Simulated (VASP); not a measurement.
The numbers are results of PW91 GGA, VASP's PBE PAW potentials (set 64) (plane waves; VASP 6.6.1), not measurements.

VASP ran on this input.

INCAR:
```
PREC = Accurate
ISMEAR = 0   ! Gaussian
EDIFF = 1E-6
SYSTEM = Cs2AgBiBr6
LREAL = F   ! projection in real space or not
NELM = 100   ! most electronic steps
LWAVE = F
ALGO = Normal   ! blocked Davidson
ISIF = 2
GGA = 91
LMAXMIX = 4
LASPH = T   ! aspherical one-centre terms
SIGMA = 0.02   ! width (eV)
LCHARG = F
ENCUT = 300
```

**POSCAR**
```
Cs2AgBiBr6
1
    0.0000000000     5.7108340000     5.7108340000
    5.7108340000     0.0000000000     5.7108340000
    5.7108340000     5.7108340000     0.0000000000
Cs Ag Bi Br
2 1 1 6
Direct
  0.7500000000   0.7500000000   0.7500000000
  0.2500000000   0.2500000000   0.2500000000
  0.5000000000   0.5000000000   0.5000000000
  0.0000000000   0.0000000000   0.0000000000
  0.7491900000   0.2508100000   0.2508100000
  0.2508100000   0.7491900000   0.7491900000
  0.2508100000   0.7491900000   0.2508100000
  0.7491900000   0.2508100000   0.7491900000
  0.2508100000   0.2508100000   0.7491900000
  0.7491900000   0.7491900000   0.2508100000
```

### KPOINTS
```
kpoints
0
Gamma
3 3 3
```

POTCAR, in this order: Cs_sv Ag Bi_d Br (PBE.64 set). Program: vasp_std.

Output

### OUTCAR
```
 ion  position               nearest neighbor table
   1  0.750  0.750  0.750-
   2  0.250  0.250  0.250-
   3  0.500  0.500  0.500-   5 2.85   6 2.85   7 2.85   8 2.85   9 2.85  10 2.85
   4  0.000  0.000  0.000-   5 2.86   6 2.86   7 2.86   8 2.86   9 2.86  10 2.86
   5  0.749  0.251  0.251-   3 2.85   4 2.86
   6  0.251  0.749  0.749-   3 2.85   4 2.86
   7  0.251  0.749  0.251-   3 2.85   4 2.86
   8  0.749  0.251  0.749-   3 2.85   4 2.86
   9  0.251  0.251  0.749-   3 2.85   4 2.86
  10  0.749  0.749  0.251-   3 2.85   4 2.86
  LATTYP: Found a face centered cubic cell.
 ALAT       =    11.4216680000
 Subroutine PRICEL returns:
 Original cell was already a primitive cell.
 Subroutine GETGRP returns: Found 48 space group operations
The static configuration has the point symmetry O_h .
The dynamic configuration has the point symmetry O_h .
 Subroutine INISYM returns: Found 48 space group operations
 Subroutine IBZKPT returns following result:
 Found      4 irreducible k-points:

 Following reciprocal coordinates:
            Coordinates               Weight
  0.000000  0.000000  0.000000      1.000000
  0.333333  0.000000  0.000000      8.000000
  0.333333  0.333333  0.000000      6.000000
 -0.333333  0.333333  0.000000     12.000000
   k-points           NKPTS =      4   k-points in BZ     NKDIM =      4   number of bands    NBANDS=     51
   number of dos      NEDOS =    301   number of ions     NIONS =     10
   total plane-waves  NPLWV = 110592
   dimension x,y,z NGX =    48 NGY =   48 NGZ =   48
   dimension x,y,z NGXF=    96 NGYF=   96 NGZF=   96
   ions per type =               2   1   1   6
   PREC   = accura    normal or accurate (medium, high low for compatibility)
   ISTART =      0    job   : 0-new  1-cont  2-samecut
   ICHARG =      2    charge: 1-file 2-atom 10-const
   ISPIN  =      1    spin polarized calculation?
   LNONCOLLINEAR =      F non collinear calculations
   LSORBIT =      F    spin-orbit coupling
   INIWAV =      1    electr: 0-lowe 1-rand  2-diag
   ENCUT  =  300.0 eV  22.05 Ry    4.70 a.u.  11.41 11.41 11.41*2*pi/ulx,y,z
   NELM   =    100;   NELMIN=  2; NELMDL= -5     # of ELM steps
   EDIFF  = 0.1E-05   stopping-criterion for ELM
   LREAL  =      F    real-space projection
   NLSPLINE    = F    spline interpolate recip. space projectors
   LMAXMIX     =    4 max onsite mixed and CHGCAR
   VOSKOWN=      0    Vosko Wilk Nusair interpolation
   EDIFFG = 0.1E-04   stopping-criterion for IOM
   NSW    =      0    number of steps for IOM
   NBLOCK =      1;   KBLOCK =      1    inner block; outer block
   IBRION =     -1    ionic relax: 0-MD 1-quasi-New 2-CG
   NFREE  =      0    steps in history (QN), initial steepest desc. (CG)
   ISIF   =      2    stress and relaxation
   ISYM   =      2    0-nonsym 1-usesym 2-fastsym
   TEIN   =    0.0    initial temperature
   TEBEG  =    0.0;   TEEND  =   0.0 temperature during run
   SMASS  =  -3.00    Nose mass-parameter (am)
   PSTRESS=    0.0 pullay stress
   NELECT =      86.0000    total number of electrons
   EFERMI =   0.00;   METHOD = LEGACY
   ISMEAR =     0;   SIGMA  =   0.02  broadening in eV -4-tet -1-fermi 0-gaus
   IALGO  =     38    algorithm
   LDIAG  =      T    sub-space diagonalisation (order eigenvalues)
   IMIX   =      4    mixing-type and parameters
     AMIX     =   0.40;   BMIX     =  1.00
     AMIX_MAG =   1.60;   BMIX_MAG =  1.00
     AMIN     =   0.10
   GGA     = 91    functional components
   VOSKOWN =     0    Vosko Wilk Nusair interpolation
   LHFCALC =     F    Hartree Fock is set to
   LHFONE  =     F    Hartree Fock one center treatment
   AEXX    =    0.0000 exact exchange contribution
   IVDW    =     0    specifies the selected vdW correction
   LEPSILON=     F    determine dielectric tensor
...
```

OSZICAR:
```
       N       E                     dE             d eps       ncg     rms          rms(c)
DAV:   1     0.562291113710E+03    0.56229E+03   -0.27764E+04   424   0.956E+02
DAV:   2     0.229337616285E+02   -0.53936E+03   -0.52868E+03   519   0.254E+02
DAV:   3    -0.298965510389E+02   -0.52830E+02   -0.52613E+02   472   0.985E+01
DAV:   4    -0.313056017538E+02   -0.14091E+01   -0.14058E+01   480   0.197E+01
DAV:   5    -0.313517781559E+02   -0.46176E-01   -0.46157E-01   568   0.305E+00    0.738E+00
DAV:   6    -0.299401144440E+02    0.14117E+01   -0.25895E+00   512   0.982E+00    0.497E+00
DAV:   7    -0.298613059157E+02    0.78809E-01   -0.12347E+00   504   0.435E+00    0.234E+00
DAV:   8    -0.298670928359E+02   -0.57869E-02   -0.10735E-01   464   0.167E+00    0.616E-01
DAV:   9    -0.298692054864E+02   -0.21127E-02   -0.10797E-02   512   0.607E-01    0.123E-01
DAV:  10    -0.298700340512E+02   -0.82856E-03   -0.18762E-03   480   0.167E-01    0.951E-02
DAV:  11    -0.298704027853E+02   -0.36873E-03   -0.40380E-04   504   0.945E-02    0.167E-02
DAV:  12    -0.298704357154E+02   -0.32930E-04   -0.43922E-05   456   0.305E-02    0.115E-02
DAV:  13    -0.298704422628E+02   -0.65474E-05   -0.28602E-05   512   0.173E-02    0.640E-03
DAV:  14    -0.298704416108E+02    0.65200E-06   -0.31003E-06   408   0.708E-03
   1 F= -.29870442E+02 E0= -.29870442E+02  d E =-.200185E-29
```

File OUTCAR:
```
------------------------ aborting loop because EDIFF is reached ----------------------------------------
  FORCE on cell =-STRESS in cart. coord.  units (eV):
  Direction    XX          YY          ZZ          XY          YZ          ZX
  --------------------------------------------------------------------------------------
  Total        0.6173787      0.6173787      0.6173787     -0.0000000     -0.0000000     -0.0000000
  in kB        2.6554225      2.6554225      2.6554225     -0.0000000     -0.0000000     -0.0000000
  external PRESSURE =       2.6554225 kB  Pullay stress =       0.0000000 kB
  volume of cell :      372.50
      direct lattice vectors                 reciprocal lattice vectors
     0.000000000  5.710834000  5.710834000    -0.087552886  0.087552886  0.087552886
     5.710834000  0.000000000  5.710834000     0.087552886 -0.087552886  0.087552886
     5.710834000  5.710834000  0.000000000     0.087552886  0.087552886 -0.087552886
 POSITION                                       TOTAL-FORCE (eV/Angst)
 -----------------------------------------------------------------------------------
      8.56625      8.56625      8.56625         0.000000      0.000000     -0.000000
      2.85542      2.85542      2.85542         0.000000      0.000000     -0.000000
      5.71083      5.71083      5.71083         0.000000      0.000000     -0.000000
      0.00000      0.00000      0.00000         0.000000      0.000000     -0.000000
      2.86467      5.71083      5.71083         0.113043      0.000000     -0.000000
      8.55700      5.71083      5.71083        -0.113043      0.000000     -0.000000
      5.71083      2.86467      5.71083         0.000000      0.113043     -0.000000
      5.71083      8.55700      5.71083         0.000000     -0.113043     -0.000000
      5.71083      5.71083      2.86467         0.000000      0.000000      0.113043
      5.71083      5.71083      8.55700         0.000000      0.000000     -0.113043
 -----------------------------------------------------------------------------------
    total drift:                               -0.000000     -0.000000     -0.000000
  FREE ENERGIE OF THE ION-ELECTRON SYSTEM (eV)
  ---------------------------------------------------
  free  energy   TOTEN  =       -29.8704416108 eV

  energy  without entropy=      -29.8704416108  energy(sigma->0) =      -29.87044161
```
(Selected blocks of OUTCAR.)

**OUTCAR**
```
 val. band max:        0.5405285302   @ k =  -0.3333   0.3333   0.0000

 cond. band min:       2.4382020966   @ k =   0.3333   0.0000   0.0000


 Fermi energy:         0.6993846431

 k-point     1 :       0.0000    0.0000    0.0000
  band No.  band energies     occupation
      1     -22.0864      2.00000
      2     -22.0864      2.00000
      3     -22.0553      2.00000
      4     -22.0553      2.00000
      5     -22.0553      2.00000
      6     -19.7301      2.00000
      7     -19.7254      2.00000
      8     -13.6117      2.00000
      9     -13.0374      2.00000
     10     -13.0374      2.00000
     11     -13.0374      2.00000
     12     -12.8557      2.00000
     13     -12.8557      2.00000
     14      -9.3644      2.00000
     15      -6.6511      2.00000
     16      -6.6511      2.00000
     17      -6.6511      2.00000
     18      -6.5993      2.00000
     19      -6.5993      2.00000
     20      -6.5993      2.00000
     21      -3.0830      2.00000
     22      -3.0830      2.00000
     23      -3.0830      2.00000
     24      -2.6436      2.00000
     25      -2.6436      2.00000
     26      -2.1699      2.00000
     27      -2.1699      2.00000
     28      -2.1699      2.00000
     29      -1.9286      2.00000
     30      -1.0250      2.00000
     31      -1.0250      2.00000
     32      -1.0250      2.00000
     33      -0.7255      2.00000
     34      -0.7255      2.00000
     35      -0.7255      2.00000
     36      -0.5590      2.00000
     37      -0.5590      2.00000
     38      -0.5590      2.00000
     39      -0.1659      2.00000
     40      -0.1659      2.00000
     41      -0.1659      2.00000
     42       0.2812      2.00000
     43       0.2812      2.00000
     44       3.2149      0.00000
     45       3.2149      0.00000
     46       3.2149      0.00000
     47       4.5762      0.00000
     48       5.6266      0.00000
     49       5.6266      0.00000
     50       5.8098      0.00000
     51       6.1954      0.00000
...
```

At this cut-off the stress carries a Pulay error, which pulls relaxed volumes low. Unless said otherwise, spin-orbit coupling is left out, though it shifts the bands of the heavy elements here. The band edges printed are those on the 3 × 3 × 3 mesh, which misses the zone-boundary points X and L, where this compound's valence band maximum and conduction band minimum lie, so the gap between them comes out too wide.

The structure comes from a computed database's Cs2AgBiBr6 entry; how it stands against other phases isn't given here. The cell was not relaxed at this level. The run is one of a series of settings (GGA = 91 against the base run), some of them coarse on purpose.
